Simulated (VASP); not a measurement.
**A metal, barrier and metal stack: HfN/WS2/HfB2**

Aim: relax the stack and read the potential and the states layer by layer.

Main program and level: VASP 6.6.1; PBE, no spin polarisation; plane waves and PAW (Hf, N, S, W, B).

### Step 1. Set-up

The cell holds 16 atoms: 4 Hf, 2 N, 4 S, 2 W and 4 B. Its edges and angles: a = 3.170 Å, b = 3.170 Å, c = 40.303 Å, α = 90.0°, β = 90.0°, γ = 120.0°. It derives from  (HfN/WS2/HfB2). Vacuum lies along c.

### Step 2. Relaxing the slab

All atoms relax at the fixed cell.

File INCAR:

```
SYSTEM = Hf2B2WS2N
PREC = Normal
ENCUT = 400
EDIFF = 1E-05
NELM = 120
ISMEAR = -1
SIGMA = 0.1
LREAL = Auto
ALGO = Fast
GGA = PE
NBANDS = 53
LASPH = .TRUE.
LORBIT = 11
LWAVE = .FALSE.
LCHARG = .FALSE.
KPAR = 4
IBRION = 2
NSW = 60
ISIF = 2
EDIFFG = -0.03
POTIM = 0.4
MAXMIX = 40
IDIPOL = 3
LDIPOL = .TRUE.
DIPOL = 0.5 0.5 0.517
```

File POSCAR:

```
Hf2B2WS2N
1.0
    3.1700000000      0.0000000000      0.0000000000
   -1.5850000000      2.7453005300      0.0000000000
    0.0000000000      0.0000000000     40.3032860983
Hf N S W B
4 2 4 2 4
Direct
    0.3333333300      0.6666666700      0.1984949808
    0.0000000000      0.0000000000      0.2638585966
    0.3333333300      0.6666666700      0.7152964435
    0.3333333300      0.6666666700      0.8015050192
    0.6666666700      0.3333333300      0.2311767887
    0.3333333300      0.6666666700      0.2965404046
    0.6666666700      0.3333333300      0.3684948351
    0.6666666700      0.3333333300      0.4464041151
    0.3333333300      0.6666666700      0.5223284452
    0.3333333300      0.6666666700      0.6002377252
    0.3333333300      0.6666666700      0.4074494751
    0.6666666700      0.3333333300      0.5612830852
    0.6666666700      0.3333333300      0.6721921557
    0.0000000000      0.0000000000      0.6721921557
    0.6666666700      0.3333333300      0.7584007314
    0.0000000000      0.0000000000      0.7584007314
```

File KPOINTS:

```
Automatic mesh
0
Gamma
9 9 1
0 0 0
```

The projector-augmented-wave data sets are Hf, N, S, W and B (PBE family, release 64).

Run with:

```
$ mpirun -np 4 vasp_std
```

What it wrote:

```text
[banner, memory and clock lines left out]
running    4 mpi-ranks, on    1 nodes
 distrk:  each k-point on    1 cores,    4 groups
 distr:  one band on    1 cores,    1 groups

 POSCAR found type information on POSCAR HfN S W B
 POSCAR found :  5 types and      16 ions
 LDA part: xc-table for (Slater+PW92), standard interpolation
 POSCAR, INCAR and KPOINTS ok, starting setup
 FFT: planning ... GRIDC
 FFT: planning ... GRID_SOFT
 FFT: planning ... GRID
 WAVECAR not read
 entering main loop
       N       E                     dE             d eps       ncg     rms          rms(c)
DAV:   1     0.323596641098E+03    0.32360E+03   -0.26589E+04  1280   0.951E+02
DAV:   2    -0.109581557273E+03   -0.43318E+03   -0.41213E+03  1671   0.223E+02
DAV:   3    -0.153356027487E+03   -0.43774E+02   -0.42657E+02  1611   0.726E+01
DAV:   4    -0.155296350115E+03   -0.19403E+01   -0.19287E+01  1824   0.149E+01
DAV:   5    -0.155350373761E+03   -0.54024E-01   -0.53947E-01  1808   0.253E+00    0.528E+01
RMM:   6    -0.444043093778E+03   -0.28869E+03   -0.21602E+02  1696   0.365E+01    0.416E+01
RMM:   7    -0.142196382924E+04   -0.97792E+03   -0.39668E+02  2100   0.769E+01    0.607E+01
RMM:   8    -0.554009368372E+03    0.86795E+03   -0.11726E+02  1677   0.307E+01    0.431E+01
RMM:   9    -0.448806157002E+03    0.10520E+03   -0.90795E+01  1487   0.228E+01    0.463E+01
RMM:  10    -0.370721580713E+03    0.78085E+02   -0.16330E+02  1685   0.289E+01    0.350E+01
RMM:  11    -0.211318412872E+03    0.15940E+03   -0.18721E+01  1326   0.134E+01    0.250E+01
RMM:  12    -0.178681861205E+03    0.32637E+02   -0.13018E+01  1443   0.870E+00    0.221E+01
RMM:  13    -0.164947898895E+03    0.13734E+02   -0.38692E+00  1589   0.464E+00    0.191E+01
RMM:  14    -0.151208354259E+03    0.13740E+02   -0.51694E+00  1407   0.484E+00    0.163E+01
RMM:  15    -0.147320700498E+03    0.38877E+01   -0.21716E+00  1475   0.345E+00    0.146E+01
RMM:  16    -0.145337967743E+03    0.19827E+01   -0.79467E-01  1598   0.197E+00    0.132E+01
RMM:  17    -0.144874348741E+03    0.46362E+00   -0.81556E-01  1446   0.193E+00    0.129E+01
RMM:  18    -0.144124890902E+03    0.74946E+00   -0.42294E-01  1550   0.141E+00    0.122E+01
RMM:  19    -0.139800871302E+03    0.43240E+01   -0.22490E+00  1787   0.286E+00    0.867E+00
RMM:  20    -0.135993899081E+03    0.38070E+01   -0.28691E+00  1724   0.283E+00    0.499E+00
RMM:  21    -0.135519867148E+03    0.47403E+00   -0.41946E-01  1570   0.128E+00    0.377E+00
RMM:  22    -0.135494545300E+03    0.25322E-01   -0.46053E-02  1588   0.538E-01    0.355E+00
RMM:  23    -0.135562788327E+03   -0.68243E-01   -0.15844E-02  1398   0.280E-01    0.383E+00
RMM:  24    -0.135280145086E+03    0.28264E+00   -0.21018E-01  1821   0.927E-01    0.321E+00
RMM:  25    -0.135339475702E+03   -0.59331E-01   -0.19447E-01  1796   0.844E-01    0.405E+00
RMM:  26    -0.135364060054E+03   -0.24584E-01   -0.96832E-02  1636   0.620E-01    0.445E+00
RMM:  27    -0.135026679058E+03    0.33738E+00   -0.92454E-02  1562   0.573E-01    0.256E+00
RMM:  28    -0.134946099274E+03    0.80580E-01   -0.32145E-02  1421   0.437E-01    0.240E+00
RMM:  29    -0.134866748234E+03    0.79351E-01   -0.41119E-02  1489   0.427E-01    0.174E+00
RMM:  30    -0.134911246161E+03   -0.44498E-01   -0.84300E-03  1457   0.219E-01    0.208E+00
[...]
RMM:  45    -0.134764642633E+03    0.30268E-02   -0.38336E-04  1532   0.389E-02    0.349E-01
RMM:  46    -0.134762603403E+03    0.20392E-02   -0.42977E-04  1527   0.380E-02    0.258E-01
RMM:  47    -0.134763714572E+03   -0.11112E-02   -0.13153E-04  1322   0.279E-02    0.311E-01
RMM:  48    -0.134761328053E+03    0.23865E-02   -0.20321E-03  1906   0.806E-02    0.170E-01
RMM:  49    -0.134761028699E+03    0.29935E-03   -0.13235E-04  1258   0.251E-02    0.131E-01
RMM:  50    -0.134760907740E+03    0.12096E-03   -0.64386E-05  1155   0.196E-02    0.107E-01
RMM:  51    -0.134760918864E+03   -0.11124E-04   -0.36435E-05   987   0.146E-02    0.103E-01
RMM:  52    -0.134760883880E+03    0.34984E-04   -0.25646E-05   899   0.126E-02    0.859E-02
RMM:  53    -0.134760860008E+03    0.23872E-04   -0.43198E-05  1049   0.147E-02    0.666E-02
RMM:  54    -0.134760840414E+03    0.19593E-04   -0.24271E-05   877   0.126E-02    0.490E-02
RMM:  55    -0.134760816474E+03    0.23941E-04   -0.53581E-05  1098   0.162E-02    0.243E-02
RMM:  56    -0.134760815457E+03    0.10169E-05   -0.14661E-05   827   0.101E-02
   1 F= -.13476082E+03 E0= -.13459388E+03  d E =-.134761E+03
 curvature:   0.00 expect dE= 0.000E+00 dE for cont linesearch  0.000E+00
 trial: gam= 0.00000 g(F)=  0.196E+01 g(S)=  0.000E+00 ort = 0.000E+00 (trialstep = 0.100E+01)
 search vector abs. value=  0.196E+01
 bond charge predicted
       N       E                     dE             d eps       ncg     rms          rms(c)
DAV:   1    -0.135974951262E+03   -0.12141E+01   -0.14844E+02  1327   0.328E+01    0.597E+00
RMM:   2    -0.140084777899E+03   -0.41098E+01   -0.62721E+00  1297   0.676E+00    0.836E+00
RMM:   3    -0.137986383239E+03    0.20984E+01   -0.33355E+00  1311   0.466E+00    0.673E+00
RMM:   4    -0.138130905707E+03   -0.14452E+00   -0.13149E+00  1312   0.313E+00    0.721E+00
RMM:   5    -0.136621853016E+03    0.15091E+01   -0.40450E-01  1311   0.170E+00    0.449E+00
RMM:   6    -0.136483430265E+03    0.13842E+00   -0.48390E-01  1321   0.162E+00    0.263E+00
RMM:   7    -0.136392184022E+03    0.91246E-01   -0.36034E-01  1366   0.141E+00    0.161E+00
RMM:   8    -0.136354634144E+03    0.37550E-01   -0.49427E-02  1371   0.709E-01    0.151E+00
RMM:   9    -0.136317146244E+03    0.37488E-01   -0.16415E-02  1343   0.351E-01    0.131E+00
RMM:  10    -0.136283899326E+03    0.33247E-01   -0.16923E-02  1367   0.268E-01    0.116E+00
RMM:  11    -0.136246912803E+03    0.36987E-01   -0.42107E-02  1486   0.416E-01    0.823E-01
RMM:  12    -0.136248347405E+03   -0.14346E-02   -0.12051E-02  1411   0.264E-01    0.851E-01
RMM:  13    -0.136238766267E+03    0.95811E-02   -0.50716E-03  1448   0.162E-01    0.799E-01
RMM:  14    -0.136222528322E+03    0.16238E-01   -0.18936E-02  1557   0.242E-01    0.713E-01
RMM:  15    -0.136209782591E+03    0.12746E-01   -0.32261E-03  1368   0.125E-01    0.594E-01
RMM:  16    -0.136186852129E+03    0.22930E-01   -0.66953E-03  1506   0.152E-01    0.417E-01
RMM:  17    -0.136174741983E+03    0.12110E-01   -0.18251E-03  1434   0.899E-02    0.370E-01
RMM:  18    -0.136157462272E+03    0.17280E-01   -0.37150E-03  1532   0.105E-01    0.306E-01
RMM:  19    -0.136137242077E+03    0.20220E-01   -0.77138E-03  1684   0.146E-01    0.209E-01
RMM:  20    -0.136130590651E+03    0.66514E-02   -0.22731E-03  1529   0.866E-02    0.149E-01
RMM:  21    -0.136126407083E+03    0.41836E-02   -0.44135E-03  1677   0.113E-01    0.446E-02
RMM:  22    -0.136127399056E+03   -0.99197E-03   -0.71547E-04  1296   0.601E-02    0.791E-02
RMM:  23    -0.136126412468E+03    0.98659E-03   -0.66010E-04  1309   0.521E-02    0.284E-02
RMM:  24    -0.136126398658E+03    0.13809E-04   -0.63686E-05  1113   0.213E-02    0.194E-02
RMM:  25    -0.136126400741E+03   -0.20829E-05   -0.36071E-05   969   0.139E-02
   2 F= -.13612640E+03 E0= -.13599082E+03  d E =-.136559E+01
[... from here on, the cycles between the ionic steps are left out ...]
   3 F= -.13617848E+03 E0= -.13604624E+03  d E =-.141767E+01
   4 F= -.13618093E+03 E0= -.13604925E+03  d E =-.142012E+01
   5 F= -.13622867E+03 E0= -.13609942E+03  d E =-.477392E-01
   6 F= -.13623844E+03 E0= -.13611244E+03  d E =-.575077E-01
   7 F= -.13624379E+03 E0= -.13611752E+03  d E =-.535187E-02
   8 F= -.13624384E+03 E0= -.13611707E+03  d E =-.540375E-02
   9 F= -.13624812E+03 E0= -.13612072E+03  d E =-.427444E-02
  10 F= -.13624872E+03 E0= -.13612085E+03  d E =-.487843E-02
  11 F= -.13624907E+03 E0= -.13612037E+03  d E =-.522589E-02
  12 F= -.13624909E+03 E0= -.13612076E+03  d E =-.524607E-02
  13 F= -.13624911E+03 E0= -.13612063E+03  d E =-.526336E-02
  14 F= -.13625017E+03 E0= -.13612214E+03  d E =-.106355E-02
  15 F= -.13625034E+03 E0= -.13612221E+03  d E =-.123014E-02
  16 F= -.13625075E+03 E0= -.13612262E+03  d E =-.410775E-03
  17 F= -.13625083E+03 E0= -.13612278E+03  d E =-.491558E-03
  18 F= -.13625109E+03 E0= -.13612285E+03  d E =-.256214E-03
  19 F= -.13625158E+03 E0= -.13612345E+03  d E =-.755104E-03
  20 F= -.13625205E+03 E0= -.13612397E+03  d E =-.468647E-03
  21 F= -.13625243E+03 E0= -.13612456E+03  d E =-.848789E-03
  22 F= -.13625246E+03 E0= -.13612449E+03  d E =-.876731E-03
  23 F= -.13625279E+03 E0= -.13612485E+03  d E =-.329905E-03
  24 F= -.13625312E+03 E0= -.13612542E+03  d E =-.659270E-03
  25 F= -.13625339E+03 E0= -.13612561E+03  d E =-.272950E-03
  26 F= -.13625410E+03 E0= -.13612607E+03  d E =-.980274E-03
  27 F= -.13625446E+03 E0= -.13612642E+03  d E =-.357715E-03
  28 F= -.13625469E+03 E0= -.13612658E+03  d E =-.592025E-03
  29 F= -.13625481E+03 E0= -.13612661E+03  d E =-.705888E-03
  30 F= -.13625482E+03 E0= -.13612668E+03  d E =-.717956E-03
  31 F= -.13625484E+03 E0= -.13612666E+03  d E =-.736048E-03
  32 F= -.13625528E+03 E0= -.13612714E+03  d E =-.446968E-03
  33 F= -.13625633E+03 E0= -.13612840E+03  d E =-.149728E-02
  34 F= -.13625561E+03 E0= -.13612800E+03  d E =-.777220E-03
  35 F= -.13625660E+03 E0= -.13612872E+03  d E =-.176473E-02
  36 F= -.13625662E+03 E0= -.13612886E+03  d E =-.178530E-02
  37 F= -.13625671E+03 E0= -.13612890E+03  d E =-.187083E-02
  38 F= -.13625673E+03 E0= -.13612895E+03  d E =-.189702E-02
  39 F= -.13625675E+03 E0= -.13612895E+03  d E =-.190971E-02
  40 F= -.13625675E+03 E0= -.13612895E+03  d E =-.191268E-02
  41 F= -.13625865E+03 E0= -.13613043E+03  d E =-.189711E-02
  42 F= -.13625864E+03 E0= -.13613042E+03  d E =-.189458E-02
  43 F= -.13625894E+03 E0= -.13613081E+03  d E =-.291939E-03
  44 F= -.13625900E+03 E0= -.13613086E+03  d E =-.358728E-03
  45 F= -.13625955E+03 E0= -.13613144E+03  d E =-.551146E-03
  46 F= -.13625962E+03 E0= -.13613161E+03  d E =-.621345E-03
  47 F= -.13626001E+03 E0= -.13613171E+03  d E =-.381468E-03
  48 F= -.13626003E+03 E0= -.13613173E+03  d E =-.409192E-03
  49 F= -.13626049E+03 E0= -.13613223E+03  d E =-.461078E-03
  50 F= -.13626069E+03 E0= -.13613243E+03  d E =-.659398E-03
  51 F= -.13626072E+03 E0= -.13613247E+03  d E =-.687264E-03
  52 F= -.13626073E+03 E0= -.13613245E+03  d E =-.692552E-03
  53 F= -.13626106E+03 E0= -.13613291E+03  d E =-.334841E-03
  54 F= -.13626106E+03 E0= -.13613305E+03  d E =-.331189E-03
  55 F= -.13626122E+03 E0= -.13613328E+03  d E =-.162874E-03
  56 F= -.13626125E+03 E0= -.13613332E+03  d E =-.196413E-03
  57 F= -.13626125E+03 E0= -.13613330E+03  d E =-.196632E-03
  58 F= -.13626132E+03 E0= -.13613342E+03  d E =-.623399E-04
 trial-energy change:   -0.000062  1 .order   -0.000042   -0.000111    0.000028
 step:   0.6765(harm=  0.6765)  dis= 0.00064  next Energy=  -136.261298 (dE=-0.445E-04)
 bond charge predicted
       N       E                     dE             d eps       ncg     rms          rms(c)
DAV:   1    -0.136261306022E+03    0.12840E-05   -0.28087E-04  1521   0.595E-02    0.105E-02
RMM:   2    -0.136261301918E+03    0.41038E-05   -0.12826E-05   709   0.126E-02
  59 F= -.13626130E+03 E0= -.13613346E+03  d E =-.479611E-04
 curvature:  -0.52 expect dE=-0.340E-04 dE for cont linesearch -0.384E-05
 trial: gam= 0.14374 g(F)=  0.649E-04 g(S)=  0.000E+00 ort = 0.387E-04 (trialstep = 0.813E+00)
 search vector abs. value=  0.803E-04
 reached required accuracy - stopping structural energy minimisation
```

Run time: 9.8 min. Hardware: 4 MPI ranks of Intel Xeon 6975P-C (Granite Rapids), shared host; peak memory 1.3 GiB; 37 min of CPU time.

Lines that name or quote the potential files are left out of all logs, and their timing lines are given in words.

[end of part 1 of 3]

[Lines on the potential files, build, host, timing and source positions are cut from VASP's logs without a mark.]

[Logs are printed without paths, hosts, clocks, repeated set-up lines and the standing remarks that a program may print on its own settings, such as how far it seeks lower states.]

[Hosts, paths, dates, database ids (printed as entryN), source tags and the programs' standing remarks are cut or masked in the printed files.]

[Runs that stopped without an error message from VASP are left out.]

[In band tables of VASP the shares of atoms and orbitals are scaled to a sum of 1 inside the atoms' spheres.]
